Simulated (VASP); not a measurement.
Input:

```xyz
2
Lattice="1.2451 -2.1566 0.0000 1.2451 2.1566 0.0000 0.0000 0.0000 4.0232" Properties=species:S:1:pos:R:3 pbc="T T T"
Co     1.2451     0.7189     1.0058
Co     1.1951    -0.7189     3.0174
```
Starting moments (μB, in the order of the record's atoms Co Co): 1.6 1.6.

The numbers are results of PBE GGA, VASP's PBE PAW potentials (set 64) (plane waves; VASP 6.6.1), not measurements. Run with 480 eV cut-off, 16×16×8 Γ-centred mesh, first-order Methfessel-Paxton smearing of 0.10 eV, potentials Co.

Question: Predict the cell moment, energy per atom (σ→0), largest force, band gap (on the k-mesh) with the smallest direct gap where there is one.

Answer: 
```yaml
band gap (on the k-mesh): none (metal, semimetal or under 0.01 eV)
cell_moment: 3.14 μB
energy per atom (σ→0): -7.034 eV/atom
largest_force: 0.135 eV/Å
```

Question: Give the moment on each site (PAW-sphere projection).

Answer: 
| site | moment (μB) |
|---|---|
| Co1 | 1.59 |
| Co2 | 1.59 |

The compound is Co in the hcp structure. This cell was strained or had an atom moved on purpose.
